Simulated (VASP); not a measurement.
Here is the system:

```xyz
3
Lattice="-1.6145 1.5661 3.8164 1.6145 -1.5661 3.8164 1.6145 1.5661 -3.8164" Properties=species:S:1:pos:R:3 pbc="T T T"
Si     0.0000     0.0000     5.0860
Si     0.0000     0.0000     2.5468
W      0.0000     0.0000     0.0000
```

The numbers are results of PBE GGA, VASP's PBE PAW potentials (set 64) (plane waves; VASP), not measurements. Numerical set-up: 480 eV cut-off, 12×12×12 Γ-centred mesh, first-order Methfessel-Paxton smearing of 0.10 eV, potentials Si W_sv.

Unless said otherwise, spin-orbit coupling is left out, though it shifts the bands of the heavy elements here.

Q: Predict the energy per atom (σ→0), pressure, band gap (on the k-mesh) with the smallest direct gap where there is one.

A: 
The band gap (on the k-mesh) is none (metal, semimetal or under 0.01 eV), the energy per atom (σ→0) is -8224 meV/atom and the pressure is 15.84 GPa.

Only differences to runs with the same potentials and settings are physical.

The compound is WSi2 in the MoSi2 type structure. This cell was strained or had an atom moved on purpose. Symmetry was kept, so distortions that lower it aren't found.
